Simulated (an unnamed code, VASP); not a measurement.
**Te2Mo: VASP beside the unnamed code**

Wanted: the spread between two codes on one cell, functional and k mesh. Of the first pair: The structure shown is the start of the unnamed-code relaxation below; VASP solves that cell, so the two are compared at the walk's first step.

Calculated with the unnamed code; plane waves, with VASP 6.6.1 beside it; PBEsol.

### 1. The starting structure

The cell holds 3 atoms: 1 Mo and 2 Te. Its edges and angles: a = 3.666 Å, b = 3.535 Å, c = 31.000 Å, α = 90.0°, β = 90.0°, γ = 121.2°. Vacuum lies along c.

### 2. The unnamed code: relaxation, PBEsol

The unnamed code runs on its PAW soft_1 files.

The two programs are compared at the cell with which this relaxation starts, whose forces are those of its first step.

Input file input.yaml:

```yaml
crystal:
  lattice:
    - [3.6655248918, 0.0, 0.0]
    - [-1.8327624459, 3.0232739756, 0.0]
    - [0.0, 0.0, 31.0]
  atoms:
    - { symbol: Mo, position: [0.3311479477, 0.6622958954, 0.3225806452] }
    - { symbol: Te, position: [0.6677593595, 0.335518719, 0.3798897398] }
    - { symbol: Te, position: [0.6677593595, 0.335518719, 0.2652715506] }
  periodic: [true, true, false]
kpoints:
  mp_grid: { grid: [9, 9, 1] }
hamiltonian:
  xc: pbesol
  pseudopotentials: { kind: paw, paw: { folder: soft_1 }, xc_functional: pbe }
scf:
  occupations: { method: gaussian, width: 0.02 }
output:
  forces: true
  stress: true
  eigenvalues: true
relax:
  adjacent_minimum: "off"
  f_tol: 0.001
  max_steps: 60
```

Command:

```console
dft run input.yaml --threads 4 --pin off --max-ram 16384MiB --backend cpu --events-out ev --progress --plain --runs-dir out
```

Numbers of over 12 decimals in the logs are rounded to 6 here.

What it wrote:

```text
Warning: output.stress: scf.convergence.dr2_threshold = 1e-9 eV (the default of a walk held to its f_tol) is looser than the 3e-10 eV advised for a printed stress (1e-10 eV for each atom of the cell: 3). What an SCF threshold leaves in a stress goes as its square root, and in the free energy as the threshold itself, and one threshold admits the most on a small cell: [figures from the program's tests cut] Every solve  [...]
Engine: dft, aarch64-unknown-linux-gnu
Pseudopotentials: kind: paw
Pseudopotential: Mo, paw, valence charge 14, recommended cutoff 420 eV (normal), soft_1/Mo.paw
Pseudopotential: Te, paw, valence charge 16, recommended cutoff 420 eV (normal), soft_1/Te.paw
Functional definition: PBEsol
  exchange = pbesol_x
  correlation = pbesol_c
Crystal: 3 atoms, lattice volume = 343.538 Å³
Basis set: ecut = 420 eV, 6635 PW (Γ), exchange–correlation on 50×48×432 points (8 copies of the dense FFT grid, shifted against one another)
Bands: 28, of which v1, the nominal top of the filled ones, is band 23 counted from 1 (22 counted from 0)
Symmetry: 4 space group operations
Space group: Amm2 (ITA 38), of the structure as read, at distance tolerance 7.0e-5 Å
k-points: 25 of 81 (time reversal used)
Non-local potential: Mo, projectors of the file, l = 0: 3, l = 1: 2, l = 2: 2, l = 3: 1
Non-local potential: Te, projectors of the file, l = 0: 2, l = 1: 2, l = 2: 2, l = 3: 1
PAW form: soft (Blöchl's): semilocal exchange-correlation on the pseudo side does not see the compensation charge
PAW frozen core: Mo, regenerated for the run's functional, and the local potential with it (the file was generated under x = pbe(κ = 0.804, μ = 0.219515), c = pbe(β = 0.066725))
PAW frozen core: Te, regenerated for the run's functional, and the local potential with it (the file was generated under x = pbe(κ = 0.804, μ = 0.219515), c = pbe(β = 0.066725))
PAW one-centre angular grid: Mo, 590 points (default); XC on 64 Gauss nodes
PAW one-centre angular grid: Te, 590 points (default); XC on 64 Gauss nodes
Initial density: superposition of atomic densities (neutral atoms: chi_scale 0, normalization atom)
Initial wavefunctions: pseudopotential atomic-orbital guess
Functional: x = pbesol(κ = 0.804, μ = 0.123457), c = pbesol(β = 0.046)
SCF iter   1: F=—  HF=-18702.179615 eV  |F-HF|=—  |Δ(HF+E_count)|=         —  Δρ=2.45e-2  dr2=2.85e0  ethr=3.10e-3  ⟨swp⟩=20.2  Hψ=5975  notcnv=0
preconditioner: auto → Resta (q_TF=auto, 1.951 Å⁻¹)  ε∞=2.2  [insulator: Δε(μ)=1.009 eV  Ē_g=7.616 eV  σ=0.020 eV  W_gap=1.00  n_scr=18 (ndim 8)  ℏωp=8.5 eV  f_vac=0.746  D(μ)=0.00/eV (n_scr^D=0)  ε∞_Penn≈2.2  vacuum switching on, ρ_ref=4.2e-3 e/Å³]
SCF iter   2: F=—  HF=-18701.830074 eV  |F-HF|=—  |Δ(HF+E_count)|=   3.50e-1  Δρ=1.67e-2  dr2=3.37e0  ethr=3.10e-3  ⟨swp⟩=4.0  Hψ=1909  notcnv=0  defer=25
SCF iter   3: F=—  HF=-18701.503323 eV  |F-HF|=—  |Δ(HF+E_count)|=   3.27e-1  Δρ=9.76e-3  dr2=5.24e-1  ethr=3.10e-3  ⟨swp⟩=4.0  Hψ=1319  notcnv=0  defer=25
SCF iter   4: F=—  HF=-18701.428004 eV  |F-HF|=—  |Δ(HF+E_count)|=   7.53e-2  Δρ=3.31e-3  dr2=3.58e-2  ethr=1.14e-3  ⟨swp⟩=3.0  Hψ=1267  notcnv=0  defer=25
SCF iter   5: F=—  HF=-18701.419742 eV  |F-HF|=—  |Δ(HF+E_count)|=   8.26e-3  Δρ=7.44e-4  dr2=2.29e-3  ethr=7.78e-5  ⟨swp⟩=3.5  Hψ=1263  notcnv=0  defer=25
SCF iter   6: F=—  HF=-18701.419599 eV  |F-HF|=—  |Δ(HF+E_count)|=   1.43e-4  Δρ=1.31e-4  dr2=5.20e-5  ethr=4.97e-6  ⟨swp⟩=3.4  Hψ=1402  notcnv=0  defer=25
SCF iter   7: F=—  HF=-18701.419714 eV  |F-HF|=—  |Δ(HF+E_count)|=   1.15e-4  Δρ=2.43e-5  dr2=2.62e-6  ethr=1.13e-7  ⟨swp⟩=4.0  Hψ=1644  notcnv=0  defer=25
SCF iter   8: F=—  HF=-18701.419715 eV  |F-HF|=—  |Δ(HF+E_count)|=   6.07e-7  Δρ=6.24e-6  dr2=1.70e-7  ethr=5.69e-9  ⟨swp⟩=3.6  Hψ=1588  notcnv=0  defer=25
iter 9 did not close the SCF: its close was put off until two iterations running show no level that it waits for move by more than its bar (scf_convergence_deferred on its scf_iter line)
SCF iter   9: F=-18701.419715 eV  HF=-18701.419715 eV  |F-HF|=8.14e-9  |Δ(HF+E_count)|=   2.57e-7  Δρ=2.18e-6  dr2=2.61e-8  ethr=2.17e-10  ⟨swp⟩=19.7  Hψ=4212  notcnv=0
iter 10 did not close the SCF: its close was put off until two iterations running show no level that it waits for move by more than its bar (scf_convergence_deferred on its scf_iter line)
SCF iter  10: F=-18701.419715 eV  HF=-18701.419715 eV  |F-HF|=2.95e-10  |Δ(HF+E_count)|=   7.21e-9  Δρ=4.83e-7  dr2=9.14e-10  ethr=5.68e-11  ⟨swp⟩=3.6  Hψ=2654  notcnv=0
SCF iter  11: F=-18701.419715 eV  HF=-18701.419715 eV  |F-HF|=6.55e-11  |Δ(HF+E_count)|=  5.42e-10  Δρ=9.59e-8  dr2=5.61e-11  ethr=1.99e-12  ⟨swp⟩=2.8  Hψ=2525  notcnv=0
SCF 1 converged in 11 iterations: F = -18701.419715 eV  dr2 = 5.61e-11
  greatest PAW one-centre occupation: 0.998 electrons in one spin orbital (limit 2), on the Mo atom at site 0 (counted from 0), in its partial waves of l = 0
relax step   1: F+E_penalty+E_count = -18701.41971497 eV  Δ(F+E_penalty+E_count) = +0.000e0 eV  max|allowed force component| = 8.904e-2 eV/Å  Δτ_max = 0.0000 Å  (11 SCF iters, dr2 threshold 1.00e-7 eV, accepted)
[...]
relax step   2: F+E_penalty+E_count = -18701.41475717 eV  Δ(F+E_penalty+E_count) = +4.958e-3 eV  max|allowed force component| = 2.705e-1 eV/Å  Δτ_max = 0.0262 Å  (6 SCF iters, dr2 threshold 4.95e-7 eV, rejected (line search))
[...]
relax step   3: F+E_penalty+E_count = -18701.42047335 eV  Δ(F+E_penalty+E_count) = -7.584e-4 eV  max|allowed force component| = 5.076e-3 eV/Å  Δτ_max = 0.0067 Å  (6 SCF iters, dr2 threshold 1.00e-7 eV, accepted)
[...]
relax step   4: F+E_penalty+E_count = -18701.42047441 eV  Δ(F+E_penalty+E_count) = -1.053e-6 eV  max|allowed force component| = 7.516e-4 eV/Å  Δτ_max = 0.0002 Å  (5 SCF iters, dr2 threshold 1.61e-9 eV, accepted)
[...]
relax step   5: F+E_penalty+E_count = -18701.42047441 eV  Δ(F+E_penalty+E_count) = -4.948e-10 eV  max|allowed force component| = 7.507e-4 eV/Å  Δτ_max = 0.0000 Å  (3 SCF iters, accepted)
SCF converged after 3 iterations
Free energy (F): -18701.420474 eV
Harris-Foulkes:  -18701.420474 eV  (|F-HF|=5.46e-11)
Internal energy: -18701.420474 eV  (E = F + TS)
E sigma→0 (E₀):  -18701.420474 eV
Fermi energy:    -4.532570 eV
--- Per-component energies (eV) ---
  E_band       = -1363.859196
  E_kinetic    = 767.560702
  E_local      = -106818.340901  (includes V_loc(G=0)·N_el)
  E_nonlocal   = 289.169044
  E_hartree    = 52888.101970
  E_xc         = -417.692443
  E_vxc        = -422.299738  (∫ρ·V_xc dr)
  E_paw        = -12343.308441  (= ΣΔE_a)
  E_vpaw       = -956.148859  (= ΣTr[D̂ρ^β])
  E_aug_tail   = 0.000218  (compensation charges beyond the density's cutoff)
  E_ewald      = 46932.130456
  E_core_change = 0.958922  (= ΣΔE_core)
  E_smearing   = -0.000000  (= −TS)
  E_closure    = -0.000000  (closes the sum)
  Σ components = -18701.420474   (vs F -18701.420474, Δ=0.00e0)
--- Forces (eV/Å), atoms counted from 1 ---
  atom   1  Mo     0.00000000    -0.00075094     0.00000000
  atom   2  Te     0.00000000     0.00037506     0.00033683
  atom   3  Te     0.00000000     0.00037506    -0.00033683
  max |Σ_I F_I| component: 8.21e-7 eV/Å
--- 2D stress c σ (N/m, compression-positive) ---
       -3.659425       0.000000       0.000000
        0.000000      -1.074954       0.000000
        0.000000       0.000000       0.000000
  P = ½ c Tr σ = -2.3672 N/m
--- Band table (eV; the first three rows and the last of 25) ---
  k-point 0: bands = [... 19 lower, -6.5481, -6.0959, -5.8247, -5.3258, -2.1126, -1.8913 (-1.8913°), -1.8539 (-1.8539°), -1.4895, ... 1 higher]
  k-point 1: bands = [... 19 lower, -6.8285, -6.3399, -5.6392, -5.3493, -2.5034, -2.2777, -2.2545, -1.9516, ... 1 higher]
  k-point 2: bands = [... 19 lower, -6.8575, -6.4709, -5.8406, -5.5607, -3.2042, -2.9393, -2.8597, -1.6765, ... 1 higher]
  k-point 24: bands = [... 19 lower, -7.7142, -7.3338, -6.1569, -5.3335, -3.6308, -3.5387, -2.7707, -1.4991, ... 1 higher]
  ° read free of the cell's end (the report's vacuum.weakly_bound_levels)
--- Relaxed structure (5 steps of the walk, 4 accepted, 0 SCFs on fresh bases) ---
  F+E_penalty+E_count = -18701.42047441 eV   max|allowed force component| = 7.507e-4 eV/Å
  cell:  # Å, volume = 343.5385 Å³
    - [3.6655248918, 0.0, 0.0]
    - [-1.8327624459, 3.0232739756, 0.0]
    - [0.0, 0.0, 31.0]
  atoms:
    - { symbol: Mo, position: [0.330591, 0.661182, 0.3225806452] }
    - { symbol: Te, position: [0.668038, 0.336075, 0.379676] }
    - { symbol: Te, position: [0.668038, 0.336075, 0.265485] }
```

Elapsed: 35 s, on 4 threads of Arm Neoverse V1, shared host; peak memory 0.71 GiB.

### 3. VASP: single point, PBEsol, start cell, pair 1

The same cell, functional, mesh and smearing now go to VASP, with its own data sets.

Lines of VASP's logs that name or quote its potential files are left out.

Input file INCAR:

```
SYSTEM = Te2Mo
PREC = Accurate
ENCUT = 400
EDIFF = 1E-06
NELM = 120
ISMEAR = 0
SIGMA = 0.02
LREAL = .FALSE.
ALGO = Normal
GGA = PS
NBANDS = 19
LASPH = .TRUE.
LORBIT = 11
LWAVE = .FALSE.
LCHARG = .FALSE.
ISIF = 2
LDIPOL = .TRUE.
IDIPOL = 3
DIPOL = 0.5 0.5 0.323
LVHAR = .TRUE.
GGA_COMPAT = .FALSE.
EFERMI = MIDGAP
NELMDL = -8
```

Input file POSCAR:

```
Te2Mo
1.0
    3.6655248918      0.0000000000      0.0000000000
   -1.8327624459      3.0232739756      0.0000000000
    0.0000000000      0.0000000000     31.0000000000
Mo Te
1 2
Direct
    0.3311479568      0.6622959137      0.3225806452
    0.6677593576      0.3355187152      0.3798897419
    0.6677593576      0.3355187152      0.2652715484
```

Input file KPOINTS:

```
Automatic mesh
0
Gamma
9 9 1
0 0 0
```

The projector-augmented-wave data sets are Mo_sv and Te (PBE family, release 64).

Command:

```console
mpirun -np 1 vasp_std
```

What it wrote:

```text
[banner, memory and clock lines left out]
running    1 mpi-ranks, on    1 nodes
 distrk:  each k-point on    1 cores,    1 groups
 distr:  one band on    1 cores,    1 groups

 POSCAR found type information on POSCAR MoTe
 POSCAR found :  2 types and       3 ions
|                                                                             |
|               ----> ADVICE to this user running VASP <----                  |
|                                                                             |
|     You enforced a specific xc type in the INCAR file but a different       |
|     [... a line on the potential file left out ...]
|     I HOPE YOU KNOW WHAT YOU ARE DOING!                                     |
|                                                                             |

 LDA part: xc-table for (Slater+PW92), standard interpolation
 POSCAR, INCAR and KPOINTS ok, starting setup
 FFT: planning ... GRIDC
 FFT: planning ... GRID_SOFT
 FFT: planning ... GRID
 WAVECAR not read
 entering main loop
       N       E                     dE             d eps       ncg     rms          rms(c)
DAV:   1     0.115507580383E+03    0.11551E+03   -0.11007E+04  1350   0.805E+02
DAV:   2    -0.100406377071E+02   -0.12555E+03   -0.12269E+03  1373   0.172E+02
DAV:   3    -0.201275559444E+02   -0.10087E+02   -0.10014E+02  1366   0.438E+01
DAV:   4    -0.203291196134E+02   -0.20156E+00   -0.20104E+00  1350   0.643E+00
DAV:   5    -0.203314222901E+02   -0.23027E-02   -0.23025E-02  1249   0.769E-01
DAV:   6    -0.203314902211E+02   -0.67931E-04   -0.67931E-04  1394   0.105E-01
DAV:   7    -0.203314909215E+02   -0.70039E-06   -0.70024E-06  1275   0.107E-02
DAV:   8    -0.203314909403E+02   -0.18801E-07   -0.18625E-07  1021   0.143E-03    0.155E+01
DAV:   9    -0.198875767538E+02    0.44391E+00   -0.56493E+00   979   0.133E+01    0.638E+00
DAV:  10    -0.198427466593E+02    0.44830E-01   -0.54628E+00   995   0.113E+01    0.477E+00
DAV:  11    -0.195526932048E+02    0.29005E+00   -0.13427E+00   998   0.604E+00    0.139E+00
DAV:  12    -0.195542994781E+02   -0.16063E-02   -0.11561E-01  1177   0.182E+00    0.852E-01
DAV:  13    -0.195480795884E+02    0.62199E-02   -0.29860E-02  1045   0.995E-01    0.229E-01
DAV:  14    -0.195480167898E+02    0.62799E-04   -0.98067E-04  1240   0.188E-01    0.105E-01
[...]
DAV:  19    -0.195486155305E+02   -0.13517E-03   -0.90070E-06  1207   0.133E-02    0.595E-03
DAV:  20    -0.195486844189E+02   -0.68888E-04   -0.42929E-06  1073   0.729E-03    0.534E-03
DAV:  21    -0.195487168735E+02   -0.32455E-04   -0.79161E-07   961   0.258E-03    0.196E-03
DAV:  22    -0.195487278673E+02   -0.10994E-04   -0.23966E-07   903   0.151E-03    0.126E-03
DAV:  23    -0.195487360462E+02   -0.81790E-05   -0.18479E-07   845   0.146E-03    0.841E-04
DAV:  24    -0.195487385222E+02   -0.24760E-05   -0.36698E-08   728   0.740E-04    0.504E-04
DAV:  25    -0.195487401158E+02   -0.15936E-05   -0.24549E-08   700   0.637E-04    0.326E-04
DAV:  26    -0.195487410590E+02   -0.94319E-06   -0.98225E-09   656   0.306E-04
   1 F= -.19548741E+02 E0= -.19548741E+02  d E =0.000000E+00
```

Hardware: 1 MPI rank of Intel Xeon 6975P-C (Granite Rapids), shared host.

(Continued in part 2 of 2.)

[Lines on the potential files, build, host, timing and source positions are cut from VASP's logs without a mark.]

[Logs are printed without paths, hosts, clocks, repeated set-up lines and the standing remarks that a program may print on its own settings, such as how far it seeks lower states.]

[Hosts, paths, dates, database ids (printed as entryN), source tags and the programs' standing remarks are cut or masked in the printed files.]

[VASP runs that did not converge can be left out without a line of their own.]
